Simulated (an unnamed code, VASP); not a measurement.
# ZrPtSe2S2 (1T-ZrSSe under 1T-PtSSe, AB): VASP beside the unnamed code, part 2 of 2

One calculation is typed for both programs; each brings its own data sets. How far apart do they land? Of the first pair: The structure shown is the start of the unnamed-code relaxation below; VASP solves that cell, so the two are compared at the walk's first step.

VASP 6.6.1 and the unnamed code.

So far: The structure; the unnamed code: relaxation, PBE with D3(BJ); VASP: single point, PBE with D3(BJ), start cell, pair 1.

### 3. VASP: single point, PBE with D3(BJ), start cell, pair 1 (continued)

Level of this step: PBE with D3(BJ); plane waves and PAW (Se, Zr_sv, S, Pt) (VASP).

Numbers of over 12 decimals in the logs are rounded to 6 here.

From OUTCAR (step 3):

```text
ion  position               nearest neighbor table
   1  0.667  0.333  0.412-   3 2.78   3 2.78   3 2.78
   2  0.000  0.000  0.544-   6 2.46   6 2.46   6 2.46
   3  0.000  0.000  0.449-   4 2.63   4 2.63   4 2.63   1 2.78   1 2.78   1 2.78
   4  0.333  0.667  0.481-   3 2.63   3 2.63   3 2.63
   5  0.667  0.333  0.588-   6 2.32   6 2.32   6 2.32
   6  0.333  0.667  0.570-   5 2.32   5 2.32   5 2.32   2 2.46   2 2.46   2 2.46

  LATTYP: Found a hexagonal cell.
 ALAT       =     3.7000000000
 C/A-ratio  =    12.9661256757

 Subroutine GETGRP returns: Found  6 space group operations
 (whereof  6 operations were pure point group operations)

The static configuration has the point symmetry C_3v.

 Found     19 irreducible k-points:

   k-points           NKPTS =     19   k-points in BZ     NKDIM =     19   number of bands    NBANDS=     29

   dimension x,y,z NGX =    24 NGY =   24 NGZ =  320
   dimension x,y,z NGXF=    48 NGYF=   48 NGZF=  640

   ENCUT  =  400.0 eV  29.40 Ry    5.42 a.u.   6.03  6.03 78.23*2*pi/ulx,y,z

   NELECT =      46.0000    total number of electrons

 k-points in reciprocal lattice and weights: Automatic mesh
   0.00000000  0.00000000  0.00000000       0.007
   0.08333333  0.00000000  0.00000000       0.042
   0.16666667  0.00000000  0.00000000       0.042
   0.25000000  0.00000000  0.00000000       0.042
   0.33333333  0.00000000  0.00000000       0.042
   0.41666667  0.00000000  0.00000000       0.042
   0.50000000  0.00000000  0.00000000       0.021
   0.08333333  0.08333333  0.00000000       0.042
   0.16666667  0.08333333  0.00000000       0.083
[...]
0.33333333  0.25000000  0.00000000       0.083
   0.33333333  0.33333333  0.00000000       0.014

 dipolmoment           0.000000      0.000000      0.019701 electrons x Angstroem

 average (electrostatic) potential at core
       1 -60.7167       2 -61.8688       3 -87.8252       4 -94.3194       5 -95.0801
       6 -78.0740

 E-fermi :  -3.0208

 k-point     1 :       0.0000    0.0000    0.0000
  band No.  band energies     occupation
    ...
     19      -4.0306      2.00000
     20      -4.0306      2.00000
     21      -3.8918      2.00000
     22      -3.2364      1.97356
     23      -3.2364      1.97356
     24      -2.0638      0.00000
     25      -2.0638      0.00000
     26      -1.7287      0.00000
     27      -0.2204      0.00000
     28      -0.2204      0.00000
    ...

 k-point     2 :       0.0833    0.0000    0.0000
  band No.  band energies     occupation
    ...
     19      -4.0417      2.00000
     20      -3.9462      2.00000
     21      -3.7267      2.00000
     22      -3.5886      1.99998
     23      -3.4503      1.99963
     24      -2.0486      0.00000
     25      -1.8243      0.00000
     26      -1.5497      0.00000
     27      -0.6981      0.00000
     28      -0.3698      0.00000
    ...

 k-point     3 :       0.1667    0.0000    0.0000
  band No.  band energies     occupation
    ...
     19      -4.4956      2.00000
     20      -4.1660      2.00000
     21      -3.8408      2.00000
     22      -3.7992      2.00000
     23      -3.3471      1.99708
     24      -2.2399      0.00000
     25      -1.5619      0.00000
     26      -1.4076      0.00000
     27      -1.2164      0.00000
     28      -0.6168      0.00000
    ...

 Edisp (eV)   -1.92915

  Total       1.67801     1.67801    -0.19235     0.00000     0.00000    -0.00000
  in kB       4.72672     4.72672    -0.54181     0.00000     0.00000    -0.00000
  external pressure =        2.97 kB  Pullay stress =        0.00 kB

  energy-cutoff  :      400.00
  volume of cell :      568.78
      direct lattice vectors                 reciprocal lattice vectors
     3.700000000  0.000000000  0.000000000     0.270270270  0.156040613  0.000000000
    -1.850000000  3.204294000  0.000000000     0.000000000  0.312081226  0.000000000
     0.000000000  0.000000000 47.974665000     0.000000000  0.000000000  0.020844335

 POSITION                                       TOTAL-FORCE (eV/Angst)
 -----------------------------------------------------------------------------------
      1.85000      1.06810     19.75000         0.000000      0.000000      1.265346
      0.00000      0.00000     26.10226         0.000000      0.000000     -1.305115
      0.00000      0.00000     21.52468         0.000000      0.000000     -0.038578
     -0.00000      2.13620     23.05226        -0.000000     -0.000000     -1.155555
      1.85000      1.06810     28.22466         0.000000      0.000000      3.012332
     -0.00000      2.13620     27.33024        -0.000000      0.000000     -1.778430
 -----------------------------------------------------------------------------------
    total drift:                               -0.000001     -0.000000      0.000233

  FREE ENERGIE OF THE ION-ELECTRON SYSTEM (eV)
  ---------------------------------------------------
  free  energy   TOTEN  =       -36.5919377082 eV

  energy  without entropy=      -36.5852704587  energy(sigma->0) =      -36.58860408

 vacuum level on the upper side and lower side of the slab         2.710         2.408

 total charge
# of ion       s       p       d       tot
------------------------------------------
    1        1.469   2.339   0.025   3.833
    2        1.490   2.270   0.072   3.832
    3        2.162   6.002   1.399   9.563
    4        1.347   2.376   0.000   3.722
    5        1.349   2.322   0.000   3.672
    6        0.725   0.848   8.066   9.639
--------------------------------------------------
tot          8.543  16.157   9.561  34.261

[... 3 further parts left out ...]
```

### 4. Comparison

Known differences besides the potentials themselves: the unnamed code cuts the interaction across the vacuum, VASP repeats the sheet with a dipole correction (LDIPOL); the data sets hold 74 valence electrons in the unnamed code (on its default PAW (the set named soft_2) files) and 46 in VASP; the cutoff is 420 eV in the unnamed code and 400 eV in VASP. Total energies have different zeros and are not compared.

Forces (eV/Å; atoms numbered as in POSCAR):

```tsv
atom	unnamed code x, y, z	VASP x, y, z
Se1	0.000, 0.000, 1.279	0.000, 0.000, 1.265
Se2	0.000, 0.000, -1.307	0.000, 0.000, -1.305
Zr3	0.000, 0.000, -0.045	0.000, 0.000, -0.039
S4	0.000, 0.000, -1.162	0.000, 0.000, -1.156
S5	0.000, 0.000, 3.036	0.000, 0.000, 3.012
Pt6	0.000, 0.000, -1.801	0.000, 0.000, -1.778
```

The forces differ by 8.7 meV/Å r.m.s., which is 0.9 % of the r.m.s. force of 0.968 eV/Å (both taken over all components). Where the cell holds vacuum, a pressure given here is an average over it and none of the material.

### 5. The unnamed code: relaxation, PBE with D3(BJ)

This run makes the geometry at which the two programs are then compared.

The structure compared here is the end of the unnamed-code relaxation.

This is the run of step 2 again, met here at its other cell.

### 6. VASP: single point, PBE with D3(BJ), relaxed cell, pair 2

The same cell, functional, mesh and smearing now go to VASP, with its own data sets.

The input, INCAR:

```
SYSTEM = ZrPtSe2S2
PREC = Accurate
ENCUT = 400
EDIFF = 1E-06
NELM = 120
ISMEAR = -1
SIGMA = 0.05
LREAL = .FALSE.
ALGO = Normal
GGA = PE
IVDW = 12
NBANDS = 29
LASPH = .TRUE.
LORBIT = 11
LWAVE = .FALSE.
LCHARG = .FALSE.
ISIF = 2
LDIPOL = .TRUE.
IDIPOL = 3
DIPOL = 0.5 0.5 0.507
LVHAR = .TRUE.
GGA_COMPAT = .FALSE.
EFERMI = MIDGAP
NELMDL = -8
KPAR = 2
```

The input, POSCAR:

```
ZrPtSe2S2
1.0
    3.6596681590      0.0000000000      0.0000000000
   -1.8298340795      3.1693655951      0.0000000000
    0.0000000000      0.0000000000     47.9746654271
Se Zr S Pt
2 1 2 1
Direct
    0.6666666667      0.3333333333      0.4146253816
    0.0000000000      0.0000000000      0.5399687858
    0.0000000000      0.0000000000      0.4493226692
    0.3333333333      0.6666666667      0.4788849553
    0.6666666667      0.3333333333      0.5925661986
    0.3333333333      0.6666666667      0.5675735004
```

The input, KPOINTS:

```
Automatic mesh
0
Gamma
12 12 1
0 0 0
```

The projector-augmented-wave data sets are Se, Zr_sv, S and Pt (PBE family, release 64).

On the command line:

```sh
$ mpirun -np 2 vasp_std
```

Log:

```text
[... set-up lines as in an earlier step ...]
 entering main loop
       N       E                     dE             d eps       ncg     rms          rms(c)
DAV:   1     0.343739388495E+03    0.34374E+03   -0.15471E+04  1366   0.959E+02
DAV:   2     0.980030359822E+01   -0.33394E+03   -0.32538E+03  1623   0.223E+02
DAV:   3    -0.361742983848E+02   -0.45975E+02   -0.45393E+02  1629   0.839E+01
DAV:   4    -0.381052946504E+02   -0.19310E+01   -0.19141E+01  1703   0.162E+01
[...]
DAV:  26    -0.352527380188E+02   -0.42846E-05   -0.54212E-08   751   0.804E-04    0.228E-04
DAV:  27    -0.352527420457E+02   -0.40269E-05   -0.11978E-07   770   0.771E-04    0.446E-04
DAV:  28    -0.352527430242E+02   -0.97850E-06   -0.23078E-08   706   0.415E-04
   1 F= -.37242200E+02 E0= -.37241961E+02  d E =-.479291E-03
```

Parts of OUTCAR (step 6):

```text
 Edisp (eV)   -1.98946

  Total      -0.10816    -0.10816    -0.05891     0.00000     0.00000     0.00000
  in kB      -0.31143    -0.31143    -0.16962     0.00000     0.00000     0.00000
  external pressure =       -0.26 kB  Pullay stress =        0.00 kB

 POSITION                                       TOTAL-FORCE (eV/Angst)
 -----------------------------------------------------------------------------------
      1.82983      1.05646     19.89151        -0.000000      0.000000     -0.018769
      0.00000      0.00000     25.90482        -0.000000     -0.000000      0.003589
      0.00000      0.00000     21.55610         0.000000      0.000000      0.006919
     -0.00000      2.11291     22.97435         0.000000      0.000000      0.011138
      1.82983      1.05646     28.42817        -0.000000      0.000000     -0.031131
     -0.00000      2.11291     27.22915         0.000000     -0.000000      0.028255
 -----------------------------------------------------------------------------------
    total drift:                               -0.000001     -0.000000     -0.000363

  FREE ENERGIE OF THE ION-ELECTRON SYSTEM (eV)
  ---------------------------------------------------
  free  energy   TOTEN  =       -37.2422004314 eV

  energy  without entropy=      -37.2417211408  energy(sigma->0) =      -37.24196079

[... 1 part as in an earlier step ...]

[... 2 further parts left out ...]
[key lines of the parts left out:]
E-fermi :  -3.1351
```

### 7. Differences

What differs besides the data sets and the points named for the pairs above, as far as they apply: the data sets hold 74 valence electrons in the unnamed code (on its default PAW (the set named soft_2) files) and 46 in VASP. Total energies have different zeros and are not compared.

Compared:

```tsv
quantity	unnamed code	VASP	difference
gap on the k mesh (eV)	0.487	0.485	+0.002
```

The largest component of a force difference here is 30 meV/Å. A gap on the mesh is an upper bound, since the band edges may lie between its points; neither run holds spin-orbit coupling, which can move the band edges of a compound of Pt. Where the cell holds vacuum, a pressure given here is an average over it and none of the material.

### 8. Summary of results

```json
{"r.m.s. force difference (single point, PBE with D3(BJ), start cell, pair 1)": "0.90 % of the r.m.s. force", "difference in gap on the k mesh (single point, PBE with D3(BJ), relaxed cell, pair 2)": "0.0017 eV", "r.m.s. force difference (single point, PBE with D3(BJ), relaxed cell, pair 2)": "11 meV/Å"}
```

In words: The r.m.s. force difference is 11 meV/Å (single point, PBE with D3(BJ), relaxed cell, pair 2), within the 12 meV/Å picked in this series as the mark of a large difference. The data sets hold unlike numbers of valence electrons (74 in the unnamed code and 46 in VASP), so part of the differences may come from the potentials. Such differences can come from data sets, numerical settings and the points named under the comparisons, not from the functional's error against experiment.

[Lines on the potential files, build, host, timing and source positions are cut from VASP's logs without a mark.]

[Logs are printed without paths, hosts, clocks, repeated set-up lines and the standing remarks that a program may print on its own settings, such as how far it seeks lower states.]

[Hosts, paths, dates, database ids (printed as entryN), source tags and the programs' standing remarks are cut or masked in the printed files.]

[VASP runs that did not converge can be left out without a line of their own.]
